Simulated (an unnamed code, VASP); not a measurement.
# Ti in two plane-wave programs

One calculation is typed for both programs; each brings its own data sets and cutoff. How far apart do they land? The cell is taken from a series of runs on this material, whose earlier steps may have relaxed or scaled it; both programs get it as it stands.

Calculated with the unnamed code; plane waves, with VASP 6.6.1 beside it; single point at LDA.

**1. Set-up**

The structure is triclinic, space group P-1 (No. 2). Conventional cell: a = 2.740 Å, b = 5.247 Å, c = 6.897 Å, α = 78.02°, β = 82.39°, γ = 79.98°. Nearest to Ti lie 10 Ti at 2.74 to 2.98 Å. Nearest to Ti lie 10 Ti at 2.71 to 2.98 Å. Ti has 8 Ti at 2.52 to 2.74 Å nearest. Nearest to Ti lie 10 Ti at 2.52 to 2.97 Å.

**2. VASP: single point, LDA**

A single point gives forces, pressure and levels at one fixed geometry, so differences don't come from the geometry; what else differs is listed under the comparison.

Lines of VASP's logs that name or quote its potential files are left out.

The input, INCAR:

```
SYSTEM = Ti
PREC = Accurate
ENCUT = 500
EDIFF = 1E-06
NELM = 120
ISMEAR = 1
SIGMA = 0.2
LREAL = .FALSE.
ALGO = Normal
GGA = PW92
NBANDS = 44
LASPH = .TRUE.
LORBIT = 11
LWAVE = .FALSE.
LCHARG = .FALSE.
ISIF = 2
GGA_COMPAT = .FALSE.
KPAR = 2
```

The input, POSCAR:

```
Ti
1.0
    1.5821734396     -1.5821734396     -1.5821734396
   -4.7465203189     -1.5821734396     -1.5821734396
   -1.5821734396      4.7465203189     -4.7465203189
Ti
6
Direct
    0.1666655408      0.8333335003      0.6666668744
    0.4264410728      0.6528557571      0.3161569651
    0.6666655408      0.3333335003      0.6666668744
    0.5931077395      0.4861890905      0.9828236318
    0.7402233422      0.1804779101      0.3505101171
    0.9068900088      0.0138112434      0.0171767837
```

The input, KPOINTS:

```
Automatic mesh
0
Gamma
14 8 6
0 0 0
```

Potentials, in the order of the species: Ti_sv (LDA family, release 64).

Launch:

```sh
mpirun -np 2 vasp_std
```

Numbers of over 12 decimals in the logs are rounded to 6 here.

What it wrote:

```text
[banner, memory and clock lines left out]
running    2 mpi-ranks, on    1 nodes
 distrk:  each k-point on    1 cores,    2 groups
 distr:  one band on    1 cores,    1 groups

 POSCAR found type information on POSCAR Ti
 POSCAR found :  1 types and       6 ions
|                                                                             |
|               ----> ADVICE to this user running VASP <----                  |
|                                                                             |
|     You enforced a specific xc type in the INCAR file but a different       |
|     [... a line on the potential file left out ...]
|     I HOPE YOU KNOW WHAT YOU ARE DOING!                                     |
|                                                                             |

 LDA part: xc-table for (Slater(with rela. corr.)+PW92), standard interpolation
 POSCAR, INCAR and KPOINTS ok, starting setup
 FFT: planning ... GRIDC
 FFT: planning ... GRID_SOFT
 FFT: planning ... GRID
 WAVECAR not read
 entering main loop
       N       E                     dE             d eps       ncg     rms          rms(c)
DAV:   1     0.974590799982E+03    0.97459E+03   -0.34806E+04 29920   0.201E+03
DAV:   2     0.789292689984E+02   -0.89566E+03   -0.88251E+03 29920   0.620E+02
DAV:   3    -0.386546254836E+02   -0.11758E+03   -0.11404E+03 46696   0.190E+02
DAV:   4    -0.550004120618E+02   -0.16346E+02   -0.16097E+02 46208   0.620E+01
DAV:   5    -0.559554276183E+02   -0.95502E+00   -0.95182E+00 47176   0.132E+01    0.220E+01
DAV:   6    -0.512475869140E+02    0.47078E+01   -0.26854E+01 41172   0.427E+01    0.867E+00
DAV:   7    -0.535814115507E+02   -0.23338E+01   -0.41519E+01 42592   0.340E+01    0.146E+01
DAV:   8    -0.506728065561E+02    0.29086E+01   -0.22148E+01 38072   0.207E+01    0.463E+00
DAV:   9    -0.506039313136E+02    0.68875E-01   -0.22738E+00 42496   0.947E+00    0.332E+00
DAV:  10    -0.506733739175E+02   -0.69443E-01   -0.59438E-01 43812   0.640E+00    0.224E+00
DAV:  11    -0.506791392874E+02   -0.57654E-02   -0.77523E-01 38908   0.802E+00    0.149E+00
DAV:  12    -0.506584737647E+02    0.20666E-01   -0.22440E-01 42288   0.419E+00    0.254E-01
DAV:  13    -0.506594854489E+02   -0.10117E-02   -0.18612E-02 38640   0.114E+00    0.126E-01
DAV:  14    -0.506592863839E+02    0.19907E-03   -0.14078E-03 48848   0.277E-01    0.677E-02
DAV:  15    -0.506592450856E+02    0.41298E-04   -0.37878E-04 43732   0.177E-01    0.178E-02
DAV:  16    -0.506592446485E+02    0.43716E-06   -0.89417E-05 38912   0.899E-02    0.107E-02
DAV:  17    -0.506592438539E+02    0.79460E-06   -0.15505E-05 38644   0.377E-02    0.329E-03
DAV:  18    -0.506592439470E+02   -0.93145E-07   -0.93650E-07 19044   0.118E-02
   1 F= -.50659244E+02 E0= -.50659468E+02  d E =0.670841E-03
```

From OUTCAR (step 2):

```text
ion  position               nearest neighbor table
   1  0.167  0.833  0.667-   3 2.74   3 2.74   5 2.80   4 2.80
   2  0.426  0.653  0.316-   3 2.71   5 2.72   4 2.74   6 2.79   5 2.80   5 2.83   6 2.90
   3  0.667  0.333  0.667-   5 2.52   4 2.52   2 2.71   6 2.71   1 2.74   1 2.74
   4  0.593  0.486  0.983-   3 2.52   6 2.72   5 2.73   2 2.74   6 2.80   1 2.80   6 2.83
   5  0.740  0.180  0.351-   3 2.52   2 2.72   4 2.73   6 2.74   2 2.80   1 2.80   2 2.83
   6  0.907  0.014  0.017-   3 2.71   4 2.72   5 2.74   2 2.79   4 2.80   4 2.83   2 2.90

  LATTYP: Found a triclinic cell.
 ALAT       =     7.0756947264
 B/A-ratio  =     1.3416407865
 C/A-ratio  =     2.7838821814
 COS(alpha) =     0.0267739776
 COS(beta)  =     0.6825001477
 COS(gamma) =     0.7453559925

 Subroutine GETGRP returns: Found  2 space group operations
 (whereof  1 operations were pure point group operations)

The static configuration has the point symmetry C_1 .
 The point group associated with its full space group is S_2 .

 Found    340 irreducible k-points:

   k-points           NKPTS =    340   k-points in BZ     NKDIM =    340   number of bands    NBANDS=     44

   dimension x,y,z NGX =    20 NGY =   40 NGZ =   50
   dimension x,y,z NGXF=    40 NGYF=   80 NGZF=  100

   ENCUT  =  500.0 eV  36.75 Ry    6.06 a.u.   5.00  9.57 12.57*2*pi/ulx,y,z

   NELECT =      72.0000    total number of electrons

 k-points in reciprocal lattice and weights: Automatic mesh
   0.00000000  0.00000000  0.00000000       0.001
   0.07142857  0.00000000 -0.00000000       0.003
   0.14285714 -0.00000000  0.00000000       0.003
   0.21428571  0.00000000 -0.00000000       0.003
   0.28571429 -0.00000000 -0.00000000       0.003
   0.35714286 -0.00000000  0.00000000       0.003
   0.42857143  0.00000000 -0.00000000       0.003
   0.50000000 -0.00000000  0.00000000       0.001
  -0.00000000  0.12500000  0.00000000       0.003
[...]
0.42857143  0.50000000  0.50000000       0.003
   0.50000000  0.50000000  0.50000000       0.001

 average (electrostatic) potential at core
       1 -71.4466       2 -71.3919       3 -71.0925       4 -71.2187       5 -71.2188
       6 -71.3920

 E-fermi :   8.8620

 k-point     1 :       0.0000    0.0000    0.0000
  band No.  band energies     occupation
    ...
     33       8.4583      2.01504
     34       8.7230      1.91630
     35       8.7276      1.89944
     36       8.9029      0.66202
     37       8.9128      0.58523
     38       9.4697     -0.00015
     39       9.5790     -0.00000
     40       9.6331     -0.00000
     41      10.0618     -0.00000
     42      10.2291     -0.00000
    ...

 k-point     2 :       0.0714    0.0000   -0.0000
  band No.  band energies     occupation
    ...
     33       8.5770      2.06162
     34       8.7447      1.82808
     35       8.7681      1.70583
     36       8.8220      1.33138
     37       8.8989      0.69373
     38       9.4073     -0.00079
     39       9.4843     -0.00010
     40       9.6448     -0.00000
     41      10.0356     -0.00000
     42      10.0663     -0.00000
    ...

 k-point     3 :       0.1429   -0.0000    0.0000
  band No.  band energies     occupation
    ...
     31       8.1084      2.00000
     32       8.2342      2.00008
     33       8.4415      2.01132
     34       8.6011      2.06916
     35       8.8248      1.30879
     36       8.9864      0.14073
     37       9.0414     -0.02171
     38       9.2384     -0.02297
     39       9.3787     -0.00158
     40       9.4296     -0.00045
    ...

  Total        1.1032547      0.9021912      0.0037123     -1.2794786     -0.0900363     -0.3787637
  in kB       18.5957139     15.2067239      0.0625713    -21.5660252     -1.5175903     -6.3841841
  external PRESSURE =      11.2883364 kB  Pullay stress =       0.0000000 kB

  energy-cutoff  :      500.00
  volume of cell :       95.05
      direct lattice vectors                 reciprocal lattice vectors
     1.582173440 -1.582173440 -1.582173440     0.158010490 -0.210680653 -0.263350816
    -4.746520319 -1.582173440 -1.582173440    -0.158010490 -0.105340326 -0.052670163
    -1.582173440  4.746520319 -4.746520319     0.000000000  0.105340326 -0.105340326

 POSITION                                       TOTAL-FORCE (eV/Angst)
 -----------------------------------------------------------------------------------
     -4.74652      1.58218     -4.74652        -0.000000     -0.000000      0.000000
     -2.92430     -0.20699     -3.20828        -0.737221      0.221785      0.008277
     -1.58218      1.58218     -4.74652        -0.000000     -0.000000      0.000000
     -2.92430      2.95736     -6.37263        -0.314737      0.119969     -0.357021
     -0.24005      0.20699     -3.12041         0.314737     -0.119969      0.357021
      1.34213     -1.37518     -1.53824         0.737221     -0.221785     -0.008277
 -----------------------------------------------------------------------------------
    total drift:                               -0.157256     -0.078208      0.157998

  FREE ENERGIE OF THE ION-ELECTRON SYSTEM (eV)
  ---------------------------------------------------
  free  energy   TOTEN  =       -50.6592439470 eV

  energy  without entropy=      -50.6599147880  energy(sigma->0) =      -50.65946756

 total charge
# of ion       s       p       d       tot
------------------------------------------
    1        2.259   6.129   1.957  10.345
    2        2.268   6.124   2.002  10.394
    3        2.273   6.123   2.094  10.490
    4        2.275   6.120   2.066  10.461
    5        2.275   6.120   2.066  10.461
    6        2.268   6.124   2.002  10.394
--------------------------------------------------
tot         13.616  36.741  12.186  62.544

[... 3 further parts left out ...]
```

The run ends at a pressure of 1.13 GPa, with forces up to 0.77 eV/Å.

**3. The unnamed code: single point, LDA**

The unnamed code runs on its PAW soft_1 files.

The same cell, functional (in two slightly different forms), mesh and smearing now go to the unnamed code, which takes its cutoff from its data sets.

The input, input.yaml:

```yaml
crystal:
  lattice:
    - [1.5821734396, -1.5821734396, -1.5821734396]
    - [-4.7465203189, -1.5821734396, -1.5821734396]
    - [-1.5821734396, 4.7465203189, -4.7465203189]
  atoms:
    - { symbol: Ti, position: [0.1666655408, 0.8333335003, 0.6666668744] }
    - { symbol: Ti, position: [0.4264433245, 0.6528554232, 0.3161565497] }
    - { symbol: Ti, position: [0.6666677926, 0.3333331663, 0.666666459] }
    - { symbol: Ti, position: [0.5931077394, 0.4861890905, -0.0171763683] }
    - { symbol: Ti, position: [0.7402233421, 0.1804779101, 0.350510117] }
    - { symbol: Ti, position: [-0.0931077394, 0.0138109095, 0.0171763683] }
kpoints:
  mp_grid: { grid: [14, 8, 6] }
hamiltonian:
  xc: lda
  pseudopotentials: { kind: paw, paw: { folder: soft_1 }, xc_functional: pbe }
scf:
  occupations: { method: methfessel_paxton, width: 0.2 }
output:
  forces: true
  stress: true
  eigenvalues: true
```

Launch:

```sh
dft run input.yaml --threads 8 --pin off --max-ram 16384MiB --backend cpu --events-out ev --progress --plain --runs-dir out
```

What it wrote:

```text
Warning: the atoms were moved onto the symmetric positions of the space group found under crystal.symmetry.tolerance 1.0e-5 (fractional; no operation is sought that the atoms, as they stand in a round, miss by more than twice it, and no atom is moved by as much as it), and the run uses the moved positions. Before a round's move an operation carried an atom to 7.74e-6 Å from where it should land, the largest such dist [...]
Engine: dft, x86_64-unknown-linux-gnu
Pseudopotentials: kind: paw
Pseudopotential: Ti, paw, valence charge 12, recommended cutoff 420 eV (normal), soft_1/Ti.paw
Functional definition: SPW92
  exchange = slater_x
  correlation = pw_c
Crystal: 6 atoms, lattice volume = 95.055 Å³
Basis set: ecut = 420 eV, 1859 PW (Γ)
Bands: 44, of which v1, the nominal top of the filled ones, is band 36 counted from 1 (35 counted from 0)
Symmetry: 2 space group operations
Space group: P-1 (ITA 2), of the structure as read, at distance tolerance 4.6e-5 Å
k-points: 340 of 672
Non-local potential: Ti, projectors of the file, l = 0: 3, l = 1: 2, l = 2: 3, l = 3: 1
PAW form: soft (Blöchl's): semilocal exchange-correlation on the pseudo side does not see the compensation charge
PAW frozen core: Ti, regenerated for the run's functional, and the local potential with it (the file was generated under x = pbe(κ = 0.804, μ = 0.219515), c = pbe(β = 0.066725))
PAW one-centre angular grid: Ti, 590 points (default); XC on 64 Gauss nodes
Initial density: superposition of atomic densities (chi_scale 0.1, normalization cell)
Initial wavefunctions: pseudopotential atomic-orbital guess
Functional: x = slater, c = lda
SCF iter   1: F=—  HF=-14702.598804 eV  |F-HF|=—  |Δ(HF+E_count)|=         —  Δρ=6.55e-2  dr2=6.91e0  ethr=3.10e-3  ⟨swp⟩=5.6  Hψ=51680  notcnv=0
preconditioner: auto → Kerker (q_TF=auto, 2.605 Å⁻¹)  [metal: Δε(μ)=0.001 eV  Ē_g=2.759 eV  σ=0.200 eV  W_gap=0.00  n_scr=26 (ndim 8)  ℏωp=18.7 eV  f_vac=0.000  D(μ)=9.05/eV (n_scr^D=118)]
SCF iter   2: F=—  HF=-14701.534202 eV  |F-HF|=—  |Δ(HF+E_count)|=    1.06e0  S|Δr|=    0.00e0  Δρ=2.82e-2  dr2=1.27e0  ethr=3.10e-3  ⟨swp⟩=2.3  Hψ=23941  notcnv=0  defer=47
SCF iter   3: F=—  HF=-14701.276597 eV  |F-HF|=—  |Δ(HF+E_count)|=   2.58e-1  S|Δr|=    0.00e0  Δρ=6.36e-3  dr2=4.34e-2  ethr=1.76e-3  ⟨swp⟩=2.0  Hψ=21210  notcnv=0  defer=47
SCF iter   4: F=—  HF=-14701.274206 eV  |F-HF|=—  |Δ(HF+E_count)|=   2.39e-3  S|Δr|=    0.00e0  Δρ=2.14e-3  dr2=8.95e-3  ethr=6.03e-5  ⟨swp⟩=2.0  Hψ=20864  notcnv=0  defer=47
SCF iter   5: F=—  HF=-14701.273482 eV  |F-HF|=—  |Δ(HF+E_count)|=   7.24e-4  S|Δr|=    0.00e0  Δρ=5.54e-4  dr2=5.51e-4  ethr=1.24e-5  ⟨swp⟩=1.1  Hψ=14949  notcnv=0  defer=47
SCF iter   6: F=—  HF=-14701.273435 eV  |F-HF|=—  |Δ(HF+E_count)|=   4.78e-5  S|Δr|=    0.00e0  Δρ=9.30e-5  dr2=1.13e-5  ethr=7.65e-7  ⟨swp⟩=2.0  Hψ=18389  notcnv=0  defer=47
SCF iter   7: F=—  HF=-14701.273433 eV  |F-HF|=—  |Δ(HF+E_count)|=   1.68e-6  S|Δr|=    0.00e0  Δρ=2.63e-5  dr2=9.80e-7  ethr=1.56e-8  ⟨swp⟩=2.0  Hψ=18538  notcnv=0  defer=47
SCF iter   8: F=-14701.273433 eV  HF=-14701.273433 eV  |F-HF|=3.08e-8  |Δ(HF+E_count)|=   1.31e-7  S|Δr|=    0.00e0  Δρ=5.09e-6  dr2=4.10e-8  ethr=1.39e-10  ⟨swp⟩=8.0  Hψ=56847  notcnv=0
SCF 1 converged in 8 iterations: F = -14701.273433 eV  dr2 = 4.10e-8
  greatest PAW one-centre occupation: 0.998 electrons in one spin orbital (limit 2), on the Ti atom at site 0 (counted from 0), in its partial waves of l = 0
SCF converged after 8 iterations
Stability not checked: this state was not tested for a lower state beside it, because cold or Methfessel-Paxton smearing, or corrected tetrahedra, fill the levels in a way that the test cannot read (fill_not_monotonic; see scf.lower_state_search)
Free energy (F): -14701.273433 eV
Harris-Foulkes:  -14701.273433 eV  (|F-HF|=3.08e-8)
Internal energy: -14701.274062 eV  (E = F + TS)
E sigma→0 (E₀):  -14701.273590 eV
Entropy (-TS):   0.000629 eV (0.105 meV/atom)
Fermi energy:    14.223029 eV
Step filling:    the computed levels leave a gap of 0.0002 eV = 0.0 smearing widths at the electron count; against every level under it full and every level over it empty, smearing changes F+E_penalty+E_count by -0.262 meV and its σ→0 estimate by -0.419 meV
--- Per-component energies (eV) ---
  E_band       = -841.288682
  E_kinetic    = 1703.718382
  E_local      = -5012.474311  (includes V_loc(G=0)·N_el)
  E_nonlocal   = 393.405731
  E_hartree    = 2003.175383
  E_xc         = -694.800153
  E_vxc        = -875.536443  (∫ρ·V_xc dr)
  E_paw        = -5967.482190  (= ΣΔE_a)
  E_vpaw       = -1056.750219  (= ΣTr[D̂ρ^β])
  E_aug_tail   = -0.000485  (compensation charges beyond the density's cutoff)
  E_ewald      = -7128.772124
  E_core_change = 1.955704  (= ΣΔE_core)
  E_smearing   = 0.000629  (= −TS)
  E_closure    = -0.000000  (closes the sum)
  Σ components = -14701.273433   (vs F -14701.273433, Δ=0.00e0)
--- Forces (eV/Å), atoms counted from 1 ---
  atom   1  Ti     0.00000000     0.00000000     0.00000000
  atom   2  Ti    -0.74666984     0.22752529     0.00763435
  atom   3  Ti     0.00000000     0.00000000     0.00000000
  atom   4  Ti    -0.31511907     0.11723631    -0.35868036
  atom   5  Ti     0.31511907    -0.11723631     0.35868036
  atom   6  Ti     0.74666984    -0.22752529    -0.00763435
  max |Σ_I F_I| component: 1.11e-16 eV/Å
--- Stress (GPa, compression-positive) ---
        2.212081      -2.151307      -0.658087
       -2.151306       1.880153      -0.152402
       -0.658087      -0.152402       0.313697
  P = ⅓ Tr σ = 1.4686 GPa (14.686 kbar)
--- Band table (eV; the first three rows and the last of 340) ---
  k-point 0: bands = [... 32 lower, 13.8201, 14.0868, 14.0920, 14.2582, 14.2673, 14.8322, 14.9343, 14.9938, ... 4 higher]
  k-point 1: bands = [... 32 lower, 13.6643, 13.9326, 14.0856, 14.2865, 14.6038, 14.9167, 15.0730, 15.1436, ... 4 higher]
  k-point 2: bands = [... 32 lower, 13.6532, 13.9524, 14.1215, 14.4877, 14.8132, 14.9069, 15.0460, 15.3418, ... 4 higher]
  k-point 339: bands = [... 32 lower, 13.4292, 13.5093, 13.9603, 14.1013, 14.2862, 14.4421, 14.9417, 14.9922, ... 4 higher]
```

Run time: 3.6 s. Hardware: 8 threads of AMD EPYC 9B45 (Zen 5), shared host; peak memory 1.3 GiB.

The column dr2 measures how far the density is from self-consistency, as an energy; F and HF (Harris–Foulkes) agree once it is small.

The run ends at a pressure of 1.47 GPa, with forces up to 0.78 eV/Å.

**4. Side by side**

Known differences besides the PAW data sets themselves: the cutoff is 420 eV in the unnamed code and 500 eV in VASP; the unnamed code makes its cores anew for this functional, VASP keeps those of its LDA data sets. Total energies have different zeros and are not compared.

The two programs side by side:

```csv
quantity,unnamed code,VASP,difference
pressure (GPa),1.47,1.13,+0.34
```

Forces (eV/Å; atoms numbered as in POSCAR):

```csv
atom,"unnamed code x, y, z","VASP x, y, z"
Ti1,"0.000, 0.000, 0.000","0.000, 0.000, 0.000"
Ti2,"-0.747, 0.228, 0.008","-0.737, 0.222, 0.008"
Ti3,"0.000, 0.000, 0.000","0.000, 0.000, 0.000"
Ti4,"-0.315, 0.117, -0.359","-0.315, 0.120, -0.357"
Ti5,"0.315, -0.117, 0.359","0.315, -0.120, 0.357"
Ti6,"0.747, -0.228, -0.008","0.737, -0.222, -0.008"
```

The forces differ by 3.8 meV/Å r.m.s., which is 1.3 % of the r.m.s. force of 0.30 eV/Å (both taken over all components).

**5. What came out**

- r.m.s. force difference (single point, LDA): 1.3 % of the r.m.s. force

What this shows: The r.m.s. force difference is 1.3 % of the r.m.s. force (single point, LDA), within the 3 % picked in this series as the mark of a large difference. How closely two codes agree says nothing of how well the functional describes the real material.

[Lines on the potential files, build, host, timing and source positions are cut from VASP's logs without a mark.]

[Logs are printed without paths, hosts, clocks, repeated set-up lines and the standing remarks that a program may print on its own settings, such as how far it seeks lower states.]

[Hosts, paths, dates, database ids (printed as entryN), source tags and the programs' standing remarks are cut or masked in the printed files.]
